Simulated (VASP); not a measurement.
These are HSE06 screened hybrid, VASP's PBE PAW potentials (set 64) (plane waves; VASP 6.6.1) values and carry that method's errors.

Input for VASP

POSCAR:
```
TePb
1.0
  0.0000000000   3.2277190000   3.2277190000
  3.2277190000   0.0000000000   3.2277190000
  3.2277190000   3.2277190000   0.0000000000
Te Pb
1 1
Cartesian
  0.0000000000   0.0000000000   0.0000000000
  3.2277190000   3.2277190000   3.2277190000
```

### INCAR
```
# general
SYSTEM  =TePb
PREC    =Accurate
ENCUT   =300   # plane-wave cut-off (eV)
LREAL   =F   # projection in real space or not
LASPH   =T   # aspherical one-centre terms
ISYM    =3

# electronic loop
EDIFF   =1E-6
NELM    =100   # most electronic steps
ALGO    =Normal   # blocked Davidson
LMAXMIX =4

# smearing
ISMEAR  =0   # Gaussian
SIGMA   =0.02

# functional
GGA     =PE   # PBE
LHFCALC =T
AEXX    =0.25
HFSCREEN=0.2
PRECFOCK=Fast

# ions
ISIF    =2   # forces and stress, cell fixed

# output
LWAVE   =F
LCHARG  =F
```

KPOINTS:
```
Automatic mesh
0
Gamma
4 4 4
0 0 0
```

POTCAR, in this order: Te Pb_d (PBE.64 set). Program: vasp_std.

Output

File OUTCAR:
```
 ion  position               nearest neighbor table
   1  0.000  0.000  0.000-   2 3.23   2 3.23   2 3.23   2 3.23   2 3.23   2 3.23
   2  0.500  0.500  0.500-   1 3.23   1 3.23   1 3.23   1 3.23   1 3.23   1 3.23
  LATTYP: Found a face centered cubic cell.
 ALAT       =     6.4554380000
 Subroutine PRICEL returns:
 Original cell was already a primitive cell.
 Subroutine GETGRP returns: Found 48 space group operations
The static configuration has the point symmetry O_h .
The dynamic configuration has the point symmetry O_h .
 Subroutine INISYM returns: Found 48 space group operations
 Subroutine IBZKPT returns following result:
 Found      8 irreducible k-points:

 Following reciprocal coordinates:
            Coordinates               Weight
  0.000000  0.000000  0.000000      1.000000
  0.250000  0.000000  0.000000      8.000000
  0.500000  0.000000  0.000000      4.000000
  0.250000  0.250000  0.000000      6.000000
  0.500000  0.250000  0.000000     24.000000
 -0.250000  0.250000  0.000000     12.000000
  0.500000  0.500000  0.000000      3.000000
 -0.250000  0.500000  0.250000      6.000000
 Subroutine IBZKPT_HF returns following result:
   k-points           NKPTS =      8   k-points in BZ     NKDIM =     64   number of bands    NBANDS=     14
   number of dos      NEDOS =    301   number of ions     NIONS =      2
   total plane-waves  NPLWV =  21952
   dimension x,y,z NGX =    28 NGY =   28 NGZ =   28
   dimension x,y,z NGXF=    56 NGYF=   56 NGZF=   56
   ions per type =               1   1
   PREC   = accura    normal or accurate (medium, high low for compatibility)
   ISTART =      0    job   : 0-new  1-cont  2-samecut
   ICHARG =      2    charge: 1-file 2-atom 10-const
   ISPIN  =      1    spin polarized calculation?
   LNONCOLLINEAR =      F non collinear calculations
   LSORBIT =      F    spin-orbit coupling
   INIWAV =      1    electr: 0-lowe 1-rand  2-diag
   ENCUT  =  300.0 eV  22.05 Ry    4.70 a.u.   6.45  6.45  6.45*2*pi/ulx,y,z
   NELM   =    100;   NELMIN=  2; NELMDL= -5     # of ELM steps
...
```

OSZICAR:
```
       N       E                     dE             d eps       ncg     rms          rms(c)
DAV:   1    -0.356351449681E+04   -0.35635E+04   -0.71100E+03   224   0.901E+02
DAV:   2    -0.368619674096E+04   -0.12268E+03   -0.12128E+03   242   0.286E+02
DAV:   3    -0.369401503129E+04   -0.78183E+01   -0.78024E+01   290   0.815E+01
DAV:   4    -0.369417722898E+04   -0.16220E+00   -0.16218E+00   262   0.148E+01
DAV:   5    -0.903503402875E+01    0.36851E+04   -0.13215E+01   278   0.568E+01    0.162E+01
DAV:   6    -0.898028411157E+01    0.54750E-01   -0.86564E-01   302   0.810E+00    0.698E+00
DAV:   7    -0.899208334529E+01   -0.11799E-01   -0.21301E-01   314   0.216E+00    0.499E+00
DAV:   8    -0.899554348525E+01   -0.34601E-02   -0.14780E-02   292   0.717E-01    0.312E+00
DAV:   9    -0.899431201789E+01    0.12315E-02   -0.96089E-04   272   0.272E-01    0.186E+00
DAV:  10    -0.899390062414E+01    0.41139E-03   -0.68234E-04   272   0.150E-01    0.103E+00
DAV:  11    -0.899383445115E+01    0.66173E-04   -0.20490E-04   314   0.776E-02    0.556E-01
DAV:  12    -0.899381939065E+01    0.15060E-04   -0.38870E-05   316   0.442E-02    0.315E-01
DAV:  13    -0.899381864720E+01    0.74345E-06   -0.12590E-05   320   0.278E-02    0.184E-01
DAV:  14    -0.899382032546E+01   -0.16783E-05   -0.50276E-06   278   0.183E-02    0.110E-01
DAV:  15    -0.899382259099E+01   -0.22655E-05   -0.17385E-06   204   0.121E-02    0.678E-02
DAV:  16    -0.899382397453E+01   -0.13835E-05   -0.75533E-07   172   0.787E-03    0.420E-02
DAV:  17    -0.899382472651E+01   -0.75198E-06   -0.33312E-07   130   0.522E-03
   1 F= -.89938247E+01 E0= -.89938247E+01  d E =-.241729E-35
```

OUTCAR:
```
------------------------ aborting loop because EDIFF is reached ----------------------------------------
  FORCE on cell =-STRESS in cart. coord.  units (eV):
  Direction    XX          YY          ZZ          XY          YZ          ZX
  --------------------------------------------------------------------------------------
  Total        0.3571963      0.3571963      0.3571963      0.0000000      0.0000000     -0.0000000
  in kB        8.5094294      8.5094294      8.5094294      0.0000000      0.0000000     -0.0000000
  external PRESSURE =       8.5094294 kB  Pullay stress =       0.0000000 kB
  volume of cell :       67.25
      direct lattice vectors                 reciprocal lattice vectors
     0.000000000  3.227719000  3.227719000    -0.154908157  0.154908157  0.154908157
     3.227719000  0.000000000  3.227719000     0.154908157 -0.154908157  0.154908157
     3.227719000  3.227719000  0.000000000     0.154908157  0.154908157 -0.154908157
  FREE ENERGIE OF THE ION-ELECTRON SYSTEM (eV)
  ---------------------------------------------------
  free  energy   TOTEN  =        -8.9938247265 eV

  energy  without entropy=       -8.9938247265  energy(sigma->0) =       -8.99382473

  exchange ACFDT corr.  =         0.00000000  see jH, gK, PRB 81, 115126
```
(Selected blocks of OUTCAR.)

At this cut-off the stress carries a Pulay error, which pulls relaxed volumes low.

The structure comes from a computed database's TePb entry; how it stands against other phases isn't given here. The cell was not relaxed at this level. The k-mesh is coarse (spacing up to 0.42 per Å, 2π included), so the numbers may not be converged in it. The run is one of a series of settings (KPOINTS 4×4×4 Γ-centred mesh against the base run), some of them coarse on purpose.
